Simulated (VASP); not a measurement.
Here is the system:

```xyz
4
Lattice="1.8724 -3.2431 0.0000 1.8724 3.2431 0.0000 0.0000 0.0000 5.6640" Properties=species:S:1:pos:R:3 pbc="T T T"
Mn     3.7448     0.0000     2.8320
Mn     3.7448     0.0000     0.0000
As     1.8724     1.0810     1.4160
As     1.8724    -1.0810     4.2480
```
Starting moments (μB, in the order of the record's atoms Mn Mn As As): 3.7 3.7 -0.2 -0.2.

These are r2SCAN+rVV10, VASP's PBE PAW potentials (set 64) (plane waves; VASP) values and carry that method's errors. Run with 520 eV cut-off, 11×11×6 Γ-centred mesh, tetrahedra with Blöchl corrections, potentials Mn_pv As.

The cores are frozen, which limits the accuracy of field gradients.

Q: Give the principal components of the electric field gradient (V/Å²) and the asymmetry η at each nucleus.

A: 
```json
[
 {"atom": "Mn1", "Vxx": "13.4", "Vyy": "13.4", "Vzz": "-26.8", "η": "0.00"},
 {"atom": "Mn2", "Vxx": "13.4", "Vyy": "13.4", "Vzz": "-26.8", "η": "0.00"},
 {"atom": "As3", "Vxx": "-8.8", "Vyy": "-8.8", "Vzz": "17.6", "η": "0.00"},
 {"atom": "As4", "Vxx": "-8.8", "Vyy": "-8.8", "Vzz": "17.6", "η": "0.00"}
]
```

The compound is MnAs in the NiAs type structure. It was relaxed first.
